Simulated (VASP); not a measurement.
Calculation: PBEsol GGA, VASP's PBE PAW potentials (set 64) (plane waves; VASP).

Input for VASP

### POSCAR
```
WC
5.6582360
  0.2564510812  -0.4441863154   0.0000000000
  0.2564510812   0.4441863154   0.0000000000
  0.0000000000   0.0000000000   0.4999999801
W C
1 1
Cartesian
  0.0000000000   0.0000000000   0.0000000000
  0.2564510812   0.1480624013   0.2499999900
```

**KPOINTS**
```
k-points along high-symmetry lines
10
Line-mode
Reciprocal
  0.000000   0.000000   0.000000 ! GAMMA
  0.500000  -0.000000   0.000000 ! M

  0.500000  -0.000000   0.000000 ! M
  0.333333   0.333333   0.000000 ! K

  0.333333   0.333333   0.000000 ! K
  0.000000   0.000000   0.000000 ! GAMMA

  0.000000   0.000000   0.000000 ! GAMMA
  0.000000   0.000000   0.500000 ! A

  0.000000   0.000000   0.500000 ! A
  0.500000  -0.000000   0.500000 ! L

  0.500000  -0.000000   0.500000 ! L
  0.333333   0.333333   0.500000 ! H

  0.333333   0.333333   0.500000 ! H
  0.000000   0.000000   0.500000 ! A

  0.500000  -0.000000   0.500000 ! L
  0.500000  -0.000000   0.000000 ! M

  0.333333   0.333333   0.500000 ! H
  0.333333   0.333333   0.000000 ! K
```

### INCAR
```
ALGO=Normal
EDIFF=1E-7
ENCUT=520
GGA=PS
ICHARG=11
ISMEAR=0
LASPH=.TRUE.
LCHARG=.FALSE.
LMAXMIX=6
LORBIT=11
LREAL=.FALSE.
LWAVE=.FALSE.
NELM=100
PREC=Accurate
SIGMA=0.05
SYSTEM=WC
```

POTCAR, in this order: W_sv C (PBE.64 set). Program: vasp_std. Read from the step before: CHGCAR.

The resulting files:

### OUTCAR
```
 ion  position               nearest neighbor table
   1  0.000  0.000  0.000-   2 2.19   2 2.19   2 2.19   2 2.19   2 2.19   2 2.19
   2  0.333  0.667  0.500-   1 2.19   1 2.19   1 2.19   1 2.19   1 2.19   1 2.19
  LATTYP: Found a hexagonal cell.
 ALAT       =     2.9021215441
 C/A-ratio  =     0.9748447280
 Subroutine PRICEL returns:
 Original cell was already a primitive cell.
 Subroutine GETGRP returns: Found 12 space group operations
The static configuration has the point symmetry D_3h.
The dynamic configuration has the point symmetry D_3h.
 Subroutine INISYM returns: Found 12 space group operations
   k-points           NKPTS =     90   k-points in BZ     NKDIM =     90   number of bands    NBANDS=     13
   number of dos      NEDOS =    301   number of ions     NIONS =      2
   total plane-waves  NPLWV =  13824
   dimension x,y,z NGX =    24 NGY =   24 NGZ =   24
   dimension x,y,z NGXF=    48 NGYF=   48 NGZF=   48
   ions per type =               1   1
   PREC   = accura    normal or accurate (medium, high low for compatibility)
   ISTART =      0    job   : 0-new  1-cont  2-samecut
   ICHARG =     11    charge: 1-file 2-atom 10-const
   ISPIN  =      1    spin polarized calculation?
   LNONCOLLINEAR =      F non collinear calculations
   LSORBIT =      F    spin-orbit coupling
   INIWAV =      1    electr: 0-lowe 1-rand  2-diag
...
```

**OSZICAR**
```
       N       E                     dE             d eps       ncg     rms          rms(c)
DAV:   1     0.108975792794E+03    0.10898E+03   -0.99660E+03  2340   0.155E+03
DAV:   2    -0.196274904510E+02   -0.12860E+03   -0.12532E+03  2730   0.379E+02
DAV:   3    -0.228839389375E+02   -0.32564E+01   -0.32040E+01  2748   0.563E+01
DAV:   4    -0.229129732206E+02   -0.29034E-01   -0.28975E-01  2625   0.572E+00
DAV:   5    -0.229132572330E+02   -0.28401E-03   -0.28385E-03  2740   0.557E-01
DAV:   6    -0.229132619067E+02   -0.46737E-05   -0.46724E-05  2665   0.725E-02
DAV:   7    -0.229132620166E+02   -0.10984E-06   -0.10913E-06  2740   0.103E-02
DAV:   8    -0.229132620175E+02   -0.91950E-09   -0.25691E-08  1792   0.164E-03
   1 F= -.22913262E+02 E0= -.22912261E+02  d E =-.200200E-02
```

OUTCAR:
```
 val. band max:       11.2892962337   @ k =   0.0000   0.0000   0.1667

 cond. band min:      11.3180623813   @ k =   0.5000   0.0000   0.5000



 k-point     1 :       0.0000    0.0000    0.0000
  band No.  band energies     occupation
      1     -62.9157      2.00000
      2     -26.8981      2.00000
      3     -26.7986      2.00000
      4     -26.7986      2.00000
      5      -3.4575      2.00000
      6       6.6500      2.00000
      7       7.6508      2.00000
      8       7.6508      2.00000
      9      11.1448      1.99999
     10      14.2643      0.00000
     11      14.2643      0.00000
     12      16.7045      0.00000
     13      16.7046      0.00000

 k-point     2 :       0.0556    0.0000    0.0000
  band No.  band energies     occupation
      1     -62.9139      2.00000
      2     -26.8947      2.00000
      3     -26.8252      2.00000
      4     -26.8046      2.00000
      5      -3.3748      2.00000
      6       6.6807      2.00000
      7       7.5303      2.00000
      8       7.7280      2.00000
      9      10.8820      2.00000
     10      14.2342      0.00000
     11      14.5546      0.00000
     12      16.5297      0.00000
     13      16.6446      0.00000

 k-point     3 :       0.1111    0.0000    0.0000
  band No.  band energies     occupation
      1     -62.9086      2.00000
      2     -26.9013      2.00000
      3     -26.8849      2.00000
      4     -26.8219      2.00000
      5      -3.1330      2.00000
      6       6.6552      2.00000
      7       7.3283      2.00000
      8       7.9538      2.00000
      9      10.2949      2.00000
     10      14.1489      0.00000
     11      15.2136      0.00000
     12      16.0741      0.00000
     13      16.4813      0.00000

 k-point     4 :       0.1667    0.0000    0.0000
  band No.  band energies     occupation
      1     -62.9007      2.00000
      2     -27.0163      2.00000
      3     -26.8698      2.00000
      4     -26.8482      2.00000
...
```

The density is held fixed in this step, so its total energy and stress have no physical meaning. Unless said otherwise, spin-orbit coupling is left out, though it shifts the bands of the heavy elements here.

The compound is WC in the wc structure. It was relaxed first. It is a metal: the "val. band max" and "cond. band min" lines give only the sampled levels next to the Fermi level, so their small difference is no band gap.
